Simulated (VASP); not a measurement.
# A VASP 6.6.1 single-point calculation on CdPbO$_{3}$

INCAR

```
LREAL = .TRUE.
GGA = PS
IBRION = -1
NELM = 71
ISMEAR = -1
ISIF = 2
LWAVE = .FALSE.
ENCUT = 520
NBANDS = 30
LASPH = .TRUE.
LCHARG = .FALSE.
PREC = Accurate
SIGMA = 0.02
NSW = 0
EDIFF = 1E-7
```

KPOINTS

```
KPOINTS created by Atomic Simulation Environment
0
Gamma
6 6 6
0 0 0
```

POSCAR

```
Cd Pb O
 1.0000000000000000
     4.1717965057622699    0.0000000000000000    0.0000000000000000
     0.0000000000000000    4.1717965057622699    0.0000000000000000
     0.0000000000000000    0.0000000000000000    4.1717965057622699
 Cd  Pb  O
   1   1   3
Cartesian
  0.0000000000000000 -0.0000000000000000 -0.0000000000000000
  2.0858982528811350  2.0858982528811350  2.0858982528811350
  2.0858982528811350  2.0858982528811350  0.0000000000000000
  2.0858982528811350  0.0000000000000000  2.0858982528811350
  0.0000000000000000  2.0858982528811350  2.0858982528811350
```

The recommended PBE PAW datasets give the neutral cell 44 valence electrons.

Command

```
mpirun -np 1 vasp_std
```

OSZICAR

```
N       E                     dE             d eps       ncg     rms          rms(c)
DAV:   1     0.480525353694E+03    0.48053E+03   -0.22965E+04  1208   0.168E+03
DAV:   2     0.193151451641E+02   -0.46121E+03   -0.43360E+03  1324   0.453E+02
DAV:   3    -0.273953268496E+02   -0.46710E+02   -0.45720E+02  1452   0.154E+02
DAV:   4    -0.288840135169E+02   -0.14887E+01   -0.14863E+01  1278   0.288E+01
DAV:   5    -0.289270542396E+02   -0.43041E-01   -0.43032E-01  1586   0.514E+00    0.130E+01
DAV:   6    -0.231128186853E+02    0.58142E+01   -0.15960E+01  1720   0.616E+01    0.595E+00
DAV:   7    -0.231527777526E+02   -0.39959E-01   -0.24674E+00  1258   0.119E+01    0.340E+00
DAV:   8    -0.230566712661E+02    0.96106E-01   -0.64771E-01  1566   0.763E+00    0.122E+00
DAV:   9    -0.230246752600E+02    0.31996E-01   -0.82493E-02  1734   0.327E+00    0.383E-01
DAV:  10    -0.230241726957E+02    0.50256E-03   -0.21751E-02  1440   0.131E+00    0.166E-01
DAV:  11    -0.230243418905E+02   -0.16919E-03   -0.88384E-04  1630   0.242E-01    0.867E-02
DAV:  12    -0.230242500572E+02    0.91833E-04   -0.35707E-04  1612   0.225E-01    0.170E-02
DAV:  13    -0.230242536635E+02   -0.36063E-05   -0.27263E-05  1254   0.311E-02    0.309E-03
DAV:  14    -0.230242536854E+02   -0.21948E-07   -0.49467E-07  1524   0.553E-03
   1 F= -.23024254E+02 E0= -.23023676E+02  d E =-.115457E-02
```

From OUTCAR

```
k-points           NKPTS =     20   k-points in BZ     NKDIM =     20   number of bands    NBANDS=     30

   NELECT =      44.0000    total number of electrons

   dimension x,y,z NGX =    32 NGY =   32 NGZ =   32
   dimension x,y,z NGXF=    64 NGYF=   64 NGZF=   64

  energy-cutoff  :      520.00
  volume of cell :       72.61
      direct lattice vectors                 reciprocal lattice vectors
     4.171796506  0.000000000  0.000000000     0.239704885  0.000000000  0.000000000
     0.000000000  4.171796506  0.000000000     0.000000000  0.239704885  0.000000000
     0.000000000  0.000000000  4.171796506     0.000000000  0.000000000  0.239704885

 k-points in reciprocal lattice and weights: KPOINTS created by Atomic Simulation Env
   0.00000000  0.00000000  0.00000000       0.005
   0.16666667  0.00000000  0.00000000       0.028
   0.33333333  0.00000000  0.00000000       0.028
   0.50000000  0.00000000  0.00000000       0.014
   0.16666667  0.16666667  0.00000000       0.056
   0.33333333  0.16666667  0.00000000       0.111
   0.50000000  0.16666667  0.00000000       0.056
   0.33333333  0.33333333  0.00000000       0.056
   ...

 E-fermi :   3.2041

 k-point     1 :       0.0000    0.0000    0.0000
  band No.  band energies     occupation
      1     -15.0112      2.00000
      2     -15.0112      2.00000
      3     -15.0103      2.00000
      4     -11.9139      2.00000
      5     -11.9139      2.00000
      6     -11.9139      2.00000
      7      -9.2411      2.00000
      8      -9.2411      2.00000
      9      -4.5017      2.00000
     10      -4.5017      2.00000
     11      -4.4588      2.00000
     12      -4.4588      2.00000
     13      -4.4588      2.00000
     14      -1.8238      2.00000
     15      -1.8238      2.00000
     16      -1.8238      2.00000
     17       1.7919      2.00000
     18       1.8009      2.00000
     19       1.8009      2.00000
     20       1.8009      2.00000
     21       1.9979      2.00000
     22       1.9979      2.00000
     23       1.9979      2.00000
     24       2.7966      2.00000
     25      12.0716      0.00000
     26      12.0716      0.00000
     27      12.0716      0.00000
     28      13.2990      0.00000
     29      13.2990      0.00000
     30      16.6453      0.00000

 k-point     2 :       0.1667    0.0000    0.0000
  band No.  band energies     occupation
      1     -15.0081      2.00000
      2     -15.0030      2.00000
      3     -14.7724      2.00000
      4     -11.9275      2.00000
      5     -11.9275      2.00000
      6     -11.9132      2.00000
      7      -9.8001      2.00000
      8      -9.2375      2.00000
      9      -4.5244      2.00000
     10      -4.4946      2.00000
     11      -4.4946      2.00000
     12      -4.4835      2.00000
     13      -4.4591      2.00000
     14      -1.8792      2.00000
     15      -1.7044      2.00000
     16      -1.7044      2.00000
     17       0.5532      2.00000
     18       1.8021      2.00000
     19       1.8021      2.00000
     20       1.9666      2.00000
     21       2.0121      2.00000
     22       2.0121      2.00000
     23       3.3298      0.00374
     24       3.6546      0.00000
     25      10.6499      0.00000
     26      11.8450      0.00000
     27      11.8450      0.00000
     28      13.6361      0.00000
     29      14.6525      0.00000
     30      15.5603      0.00000

 ...

  Total        2.4172450      2.4172450      2.4172450     -0.0000000      0.0000000      0.0000000
  in kB       53.3410918     53.3410918     53.3410918     -0.0000000      0.0000000      0.0000000
  external PRESSURE =      53.3410918 kB  Pullay stress =       0.0000000 kB

 POSITION                                       TOTAL-FORCE (eV/Angst)
 -----------------------------------------------------------------------------------
      0.00000      0.00000      0.00000         0.000000      0.000000      0.000000
      2.08590      2.08590      2.08590         0.000000      0.000000      0.000000
      2.08590      2.08590      0.00000         0.000000      0.000000      0.000000
      2.08590      0.00000      2.08590         0.000000      0.000000      0.000000
      0.00000      2.08590      2.08590         0.000000      0.000000      0.000000
 -----------------------------------------------------------------------------------
    total drift:                                0.000000     -0.000000     -0.000000

  FREE ENERGIE OF THE ION-ELECTRON SYSTEM (eV)
  ---------------------------------------------------
  free  energy   TOTEN  =       -23.0242536854 eV

  energy  without entropy=      -23.0230991181  energy(sigma->0) =      -23.02367640
```

It converged. Results: gap between bands v and c on the k mesh -1.17 eV (bands overlap: a metal); least direct gap on the k mesh 0.00 eV; pressure 5.3 GPa. Band v is the last that the valence electrons fill when counted band by band, and c is the next.

These settings aren't sound, so the numbers aren't properties of the crystal.

On sound settings PBEsol gives a gap of -1.17 eV on its mesh and a pressure of 0.6 GPa for the intended cell.

The run took about 48 s on one core of a shared host (Intel Xeon Platinum 8488C) and held 0.19 GiB at most.
